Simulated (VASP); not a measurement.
Level of theory: PW91 GGA, VASP's PBE PAW potentials (set 64) (plane waves; VASP).

Input for VASP

**POSCAR**
```
Ba
1
   -2.5030755854     2.5030755854     2.5030755854
    2.5030755854    -2.5030755854     2.5030755854
    2.5030755854     2.5030755854    -2.5030755854
Ba
1
Direct
  0.0000000000   0.0000000000   0.0000000000
```

### KPOINTS
```
k-points along high-symmetry lines
15
Line-mode
Reciprocal
  0.000000   0.000000   0.000000 ! GAMMA
  0.500000  -0.500000   0.500000 ! H

  0.500000  -0.500000   0.500000 ! H
  0.000000  -0.000000   0.500000 ! N

  0.000000  -0.000000   0.500000 ! N
  0.000000   0.000000   0.000000 ! GAMMA

  0.000000   0.000000   0.000000 ! GAMMA
  0.250000   0.250000   0.250000 ! P

  0.250000   0.250000   0.250000 ! P
  0.500000  -0.500000   0.500000 ! H

  0.250000   0.250000   0.250000 ! P
  0.000000  -0.000000   0.500000 ! N
```

**INCAR**
```
SYSTEM=Ba
PREC=Accurate; ENCUT=520; LREAL=F
LASPH=T; ICHARG=11
EDIFF=1E-7; NELM=100; ALGO=Normal
LMAXMIX=4
ISMEAR=0; SIGMA=0.05
GGA=91
LWAVE=F; LCHARG=F; LORBIT=11
```

POTCAR, in this order: Ba_sv (PBE.64 set). Program: vasp_std. Read from the step before: CHGCAR.

What VASP printed:

OSZICAR:
```
       N       E                     dE             d eps       ncg     rms          rms(c)
DAV:   1     0.585992140363E+02    0.58599E+02   -0.43373E+03  1620   0.914E+02
DAV:   2     0.145954096566E+00   -0.58453E+02   -0.57278E+02  1914   0.150E+02
DAV:   3    -0.227824691894E+01   -0.24242E+01   -0.24051E+01  2114   0.360E+01
DAV:   4    -0.233208945985E+01   -0.53843E-01   -0.53774E-01  2462   0.448E+00
DAV:   5    -0.233256884200E+01   -0.47938E-03   -0.47932E-03  2288   0.290E-01
DAV:   6    -0.233257296895E+01   -0.41269E-05   -0.41260E-05  2446   0.194E-02
DAV:   7    -0.233257297995E+01   -0.11000E-07   -0.10921E-07  2329   0.105E-03
   1 F= -.23325730E+01 E0= -.23322393E+01  d E =-.667385E-03
```

OUTCAR:
```
 val. band max:        1.6387834759   @ k =   0.1607   0.1607   0.3393

 cond. band min:       1.7138015815   @ k =   0.3214   0.0357   0.3214



 k-point     1 :       0.0000    0.0000    0.0000
  band No.  band energies     occupation
      1     -27.1790      2.00000
      2     -12.1865      2.00000
      3     -12.1865      2.00000
      4     -12.1865      2.00000
      5      -1.1018      2.00000
      6       3.4357      0.00000
      7       3.4357      0.00000
      8       3.4357      0.00000
      9       4.8435      0.00000

 k-point     2 :       0.0357   -0.0357    0.0357
  band No.  band energies     occupation
      1     -27.1779      2.00000
      2     -12.1954      2.00000
      3     -12.1904      2.00000
      4     -12.1904      2.00000
      5      -1.0531      2.00000
      6       3.4200      0.00000
      7       3.4200      0.00000
      8       3.4597      0.00000
      9       4.7291      0.00000

 k-point     3 :       0.0714   -0.0714    0.0714
  band No.  band energies     occupation
      1     -27.1746      2.00000
      2     -12.2206      2.00000
      3     -12.2020      2.00000
      4     -12.2020      2.00000
      5      -0.9097      2.00000
      6       3.3806      0.00000
      7       3.3806      0.00000
      8       3.5317      0.00000
      9       4.4289      0.00000

 k-point     4 :       0.1071   -0.1071    0.1071
  band No.  band energies     occupation
      1     -27.1694      2.00000
      2     -12.2588      2.00000
      3     -12.2207      2.00000
      4     -12.2207      2.00000
      5      -0.6799      2.00000
      6       3.3363      0.00000
      7       3.3363      0.00000
      8       3.6506      0.00000
      9       4.0293      0.00000

 k-point     5 :       0.1429   -0.1429    0.1429
  band No.  band energies     occupation
      1     -27.1626      2.00000
      2     -12.3049      2.00000
      3     -12.2457      2.00000
      4     -12.2457      2.00000
...
```

The density is held fixed in this step, so its total energy and stress have no physical meaning. Unless said otherwise, spin-orbit coupling is left out, though it shifts the bands of the heavy elements here.

The crystal is Ba in the bcc structure, a metal. The "val. band max" and "cond. band min" lines only give levels sampled along the path on either side of the Fermi level that VASP set from these k-points, so their difference is no band gap. It was relaxed first.
